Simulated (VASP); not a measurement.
The system is HfTeSe.

```
Hf Te Se
1.0
     7.83750   -0.11305   -0.05921
    -2.00833    3.40354   -0.01726
    -0.11067   -0.13841   14.74538
Hf Te Se
4 4 4
Cartesian
  -2.0099 3.3368 3.5232
  1.6722 3.1228 3.4438
  -1.9595 3.1497 11.1557
  1.9815 3.1642 11.2454
  -0.0601 1.9038 5.2352
  3.7684 2.2165 5.5500
  1.8750 1.0842 9.1474
  5.8062 1.0257 9.2228
  2.0061 0.9786 2.1047
  5.7800 1.1780 1.7044
  -0.2529 1.9911 12.8717
  4.0170 2.0623 12.7399
```

The cell was built by a generator and needn't be a form met in nature.

| Quantity | Value |
| --- | --- |
| Program | VASP 6.6.1 |
| Task | relaxation of cell and atoms |
| Functional | PBE |
| Potentials or basis | VASP PAW PBE potentials, release 64 (Hf_pv, Te, Se) |
| Cutoff | 520 eV |
| k mesh | 7 × 7 × 2 |
| Occupations | gaussian, width 0.15 eV |
| Spin | no spin polarisation |

At the start: pressure -2.5 GPa; volume 32.49 Å³/atom.

How do energy, volume and symmetry change on relaxing?

Over 26 steps the energy falls by 195.6 meV/atom and the volume is 30.72 Å³/atom (-5.5 %); space group P-1 (No. 2, to 0.05 Å).

Step by step:
| step | energy change (eV) | largest force (eV/Å) | pressure (GPa) | volume (Å³) |
| --- | --- | --- | --- | --- |
| 1 | 0.0000 | 3.4671 | -2.48 | 389.93 |
| 2 | -1.7480 | 1.2639 | 1.48 | 361.88 |
| 3 | -1.7570 | 1.2662 | 1.89 | 359.76 |
| 4 | -2.0862 | 0.9231 | -1.12 | 372.67 |
| 5 | -2.0866 | 0.9040 | -1.05 | 372.17 |
| 6 | -2.2352 | 0.6579 | 0.23 | 365.63 |
| 7 | -2.2487 | 0.5879 | 0.71 | 363.27 |
| 8 | -2.3019 | 0.2309 | -0.39 | 367.95 |
| 9 | -2.3019 | 0.2321 | -0.35 | 367.95 |
| 10 | -2.3215 | 0.1543 | 0.14 | 365.58 |
| 11 | -2.3236 | 0.1690 | 0.33 | 364.64 |
| 12 | -2.3355 | 0.1382 | -0.14 | 366.83 |
| 13 | -2.3356 | 0.1383 | -0.12 | 366.95 |
| 14 | -2.3399 | 0.0872 | 0.09 | 366.11 |
| 15 | -2.3402 | 0.0943 | 0.13 | 365.88 |
| 16 | -2.3434 | 0.0772 | -0.01 | 367.00 |
| 17 | -2.3438 | 0.0722 | -0.08 | 367.48 |
| 18 | -2.3439 | 0.0697 | -0.09 | 367.66 |
| 19 | -2.3451 | 0.0535 | 0.09 | 367.19 |
| 20 | -2.3451 | 0.0492 | 0.06 | 367.27 |
| 21 | -2.3460 | 0.0532 | 0.06 | 367.91 |
| 22 | -2.3451 | 0.0943 | -0.19 | 369.38 |
| 23 | -2.3460 | 0.0568 | -0.08 | 368.52 |
| 24 | -2.3465 | 0.0517 | -0.05 | 368.53 |
| 25 | -2.3469 | 0.0513 | 0.02 | 368.56 |
| 26 | -2.3472 | 0.0277 | 0.02 | 368.66 |

Final structure:
```cif
data_structure
_symmetry_space_group_name_H-M 'P 1'
_symmetry_Int_Tables_number 1
_cell_length_a 7.7265
_cell_length_b 3.8698
_cell_length_c 14.2483
_cell_angle_alpha 88.708
_cell_angle_beta 90.400
_cell_angle_gamma 120.049
_cell_volume 368.66
loop_
_atom_site_label
_atom_site_type_symbol
_atom_site_fract_x
_atom_site_fract_y
_atom_site_fract_z
_atom_site_occupancy
Hf1 Hf 0.99082 0.98240 0.23694 1
Hf2 Hf 0.49104 0.98193 0.23624 1
Hf3 Hf 0.00462 0.98954 0.76224 1
Hf4 Hf 0.50492 0.98596 0.76229 1
Te1 Te 0.15575 0.63435 0.36723 1
Te2 Te 0.65546 0.63581 0.36726 1
Te3 Te 0.34015 0.33399 0.63160 1
Te4 Te 0.84001 0.33265 0.63166 1
Se1 Se 0.32480 0.32488 0.13276 1
Se2 Se 0.82544 0.32600 0.13267 1
Se3 Se 0.17111 0.64528 0.86628 1
Se4 Se 0.67020 0.64419 0.86614 1
```

The PBE cell relaxation behind this (12 atoms in its input) took 23 min on 4 MPI ranks of Intel Xeon 6975P-C (Granite Rapids). Launch command: `mpirun -np 4 vasp_std > vasp.out`. The host was shared with other jobs, which can slow a run.
